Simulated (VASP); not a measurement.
All values below come from PBE GGA, VASP's PBE PAW potentials (set 64) (plane waves; VASP).

Input for VASP

**POSCAR**
```
BN(100) slab
1
    4.2253909680     0.0000000000     0.0000000000
    0.0000000000     2.5550770556     0.0000000000
    0.0000000000     0.0000000000    26.0936733288
B N
10 10
Direct
  0.0297092676   0.0000000000   0.6751434124
  0.4937539911   0.5000000000   0.6598014078
  0.0050329763   0.5000000000   0.5980200687
  0.4979898923   0.0000000000   0.5710790309
  0.0004786868   0.0000000000   0.5140262343
  0.5004786868   0.5000000000   0.4859737657
  0.9979898923   0.5000000000   0.4289209691
  0.5050329763   0.0000000000   0.4019799313
  0.9937539911   0.0000000000   0.3401985922
  0.5297092676   0.5000000000   0.3248565876
  0.3572152023   0.0000000000   0.6816415383
  0.8679088014   0.5000000000   0.6592112826
  0.3742199906   0.5000000000   0.5984733527
  0.8741842883   0.0000000000   0.5713000634
  0.3745069033   0.0000000000   0.5138030341
  0.8745069033   0.5000000000   0.4861969659
  0.3741842883   0.5000000000   0.4286999366
  0.8742199906   0.0000000000   0.4015266473
  0.3679088014   0.0000000000   0.3407887174
  0.8572152023   0.5000000000   0.3183584617
```

INCAR:
```
SYSTEM  =  BN(100) slab
PREC  =  Normal; ENCUT  =  450; LREAL  =  Auto
LASPH  =  .True.
EDIFF  =  1E-6; NELM  =  100; NELMIN  =  4
ALGO  =  Normal
ISMEAR  =  0; SIGMA  =  0.05
GGA  =  PE
LWAVE  =  .False.; LCHARG  =  .False.; LORBIT  =  11
LVHAR  =  .True.
DIPOL  =  0.5 0.5 0.5
LDIPOL  =  .True.; IDIPOL  =  3
```

**KPOINTS**
```
Regular mesh
0
gamma
 5 8 1
```

POTCAR, in this order: B N (PBE.64 set). Program: vasp_std. Read from the step before: WAVECAR.

Output

### OSZICAR
```
       N       E                     dE             d eps       ncg     rms          rms(c)
DAV:   1    -0.171575216255E+03   -0.17158E+03   -0.42834E-06  1692   0.147E-02    0.253E-03
DAV:   2    -0.171575216086E+03    0.16918E-06   -0.57796E-07  1129   0.532E-03    0.130E-03
DAV:   3    -0.171575216024E+03    0.62164E-07   -0.42433E-07  1124   0.433E-03    0.537E-04
DAV:   4    -0.171575216027E+03   -0.32214E-08   -0.14192E-07  1063   0.223E-03
   1 F= -.17157522E+03 E0= -.17157522E+03  d E =-.573926E-19
```

### OUTCAR
```
------------------------ aborting loop because EDIFF is reached ----------------------------------------
  FORCE on cell =-STRESS in cart. coord.  units (eV):
  Direction    XX          YY          ZZ          XY          YZ          ZX
  --------------------------------------------------------------------------------------
  Total       -0.3907443     -0.6507573     -1.4598672      0.0000000      0.0000000      0.0000000
  in kB       -2.2222714     -3.7010376     -8.3026707      0.0000000      0.0000000      0.0000000
  external PRESSURE =      -4.7419932 kB  Pullay stress =       0.0000000 kB
  volume of cell :      281.71
      direct lattice vectors                 reciprocal lattice vectors
     4.225390968  0.000000000  0.000000000     0.236664490  0.000000000  0.000000000
     0.000000000  2.555077056  0.000000000     0.000000000  0.391377629  0.000000000
     0.000000000  0.000000000 26.093673329     0.000000000  0.000000000  0.038323466
 POSITION                                       TOTAL-FORCE (eV/Angst)
 -----------------------------------------------------------------------------------
      0.12553      0.00000     17.61697         0.004834      0.000000      0.005375
      2.08630      1.27754     17.21664        -0.001536      0.000000     -0.016442
      0.02127      1.27754     15.60454        -0.000142      0.000000      0.007679
      2.10420      0.00000     14.90155         0.004627      0.000000     -0.002408
      0.00202      0.00000     13.41283        -0.002559      0.000000      0.017133
      2.11472      1.27754     12.68084        -0.002559      0.000000     -0.017133
      4.21690      1.27754     11.19212         0.004627      0.000000      0.002408
      2.13396      0.00000     10.48913        -0.000142      0.000000     -0.007679
      4.19900      0.00000      8.87703        -0.001536      0.000000      0.016442
      2.23823      1.27754      8.47670         0.004834      0.000000     -0.005375
      1.50937      0.00000     17.78653        -0.004836      0.000000      0.000516
      3.66725      1.27754     17.20124        -0.003043      0.000000     -0.013782
      1.58123      1.27754     15.61637        -0.000349      0.000000      0.005046
      3.69377      0.00000     14.90732         0.000522      0.000000      0.012761
      1.58244      0.00000     13.40701         0.002481      0.000000     -0.001283
      3.69513      1.27754     12.68666         0.002481      0.000000      0.001283
      1.58107      1.27754     11.18636         0.000522      0.000000     -0.012761
      3.69392      0.00000     10.47731        -0.000349      0.000000     -0.005046
      1.55456      0.00000      8.89243        -0.003043      0.000000      0.013782
      3.62207      1.27754      8.30714        -0.004836      0.000000     -0.000516
 -----------------------------------------------------------------------------------
    total drift:                                0.021982      0.000000     -0.000009
  FREE ENERGIE OF THE ION-ELECTRON SYSTEM (eV)
  ---------------------------------------------------
  free  energy   TOTEN  =      -171.5752160273 eV

  energy  without entropy=     -171.5752160273  energy(sigma->0) =     -171.57521603

 total charge

# of ion       s       p       d       tot
------------------------------------------
    1        0.736   1.396   0.000   2.132
    2        0.675   1.331   0.000   2.007
    3        0.669   1.304   0.000   1.973
    4        0.675   1.346   0.000   2.021
    5        0.673   1.338   0.000   2.011
    6        0.673   1.338   0.000   2.011
    7        0.675   1.346   0.000   2.021
    8        0.669   1.304   0.000   1.973
    9        0.675   1.331   0.000   2.007
   10        0.736   1.396   0.000   2.132
   11        1.234   2.747   0.000   3.981
   12        1.223   2.719   0.000   3.942
   13        1.222   2.721   0.000   3.944
   14        1.220   2.733   0.000   3.953
   15        1.220   2.737   0.000   3.957
   16        1.220   2.737   0.000   3.957
   17        1.220   2.733   0.000   3.953
   18        1.222   2.721   0.000   3.944
   19        1.223   2.719   0.000   3.942
   20        1.234   2.747   0.000   3.981
--------------------------------------------------
tot         19.094  40.746   0.000  59.839
```
(Selected blocks of OUTCAR.)

### OUTCAR
```
 val. band max:       -0.6631684677   @ k =   0.0000   0.0000   0.0000

 cond. band min:       3.2213952226   @ k =   0.4000   0.5000   0.0000


 Fermi energy:        -0.3588207720

 k-point     1 :       0.0000    0.0000    0.0000
  band No.  band energies     occupation
      1     -20.6262      2.00000
      2     -20.0558      2.00000
      3     -19.2445      2.00000
      4     -18.2056      2.00000
      5     -17.1049      2.00000
      6     -16.5597      2.00000
      7     -16.1350      2.00000
      8     -15.6273      2.00000
      9     -15.0196      2.00000
     10     -14.8711      2.00000
     11     -11.1691      2.00000
     12     -10.6107      2.00000
     13      -9.8497      2.00000
     14      -9.7023      2.00000
     15      -8.8846      2.00000
     16      -8.4328      2.00000
     17      -7.8167      2.00000
     18      -7.1883      2.00000
     19      -6.5431      2.00000
     20      -5.4999      2.00000
     21      -5.2795      2.00000
     22      -5.2649      2.00000
     23      -4.7264      2.00000
     24      -4.4518      2.00000
     25      -4.0419      2.00000
     26      -3.9676      2.00000
     27      -3.3528      2.00000
     28      -3.1363      2.00000
     29      -3.0354      2.00000
     30      -2.5391      2.00000
     31      -2.2814      2.00000
     32      -2.1731      2.00000
     33      -1.9050      2.00000
     34      -1.7166      2.00000
     35      -1.5576      2.00000
     36      -1.2621      2.00000
     37      -1.2063      2.00000
     38      -0.9304      2.00000
     39      -0.7433      2.00000
     40      -0.6632      2.00000
     41       4.6553      0.00000
     42       4.7234      0.00000
     43       5.6240      0.00000
     44       5.7118      0.00000
     45       6.0108      0.00000
     46       6.1021      0.00000
     47       6.5860      0.00000
     48       6.8505      0.00000
     49       7.0550      0.00000
     50       7.2565      0.00000
     51       7.5695      0.00000
...
```

At this cut-off the stress carries a Pulay error, which pulls relaxed volumes low.

The cell is a thin slab with vacuum, built from BN (wurtzite, a metastable high-pressure form): (100) face.
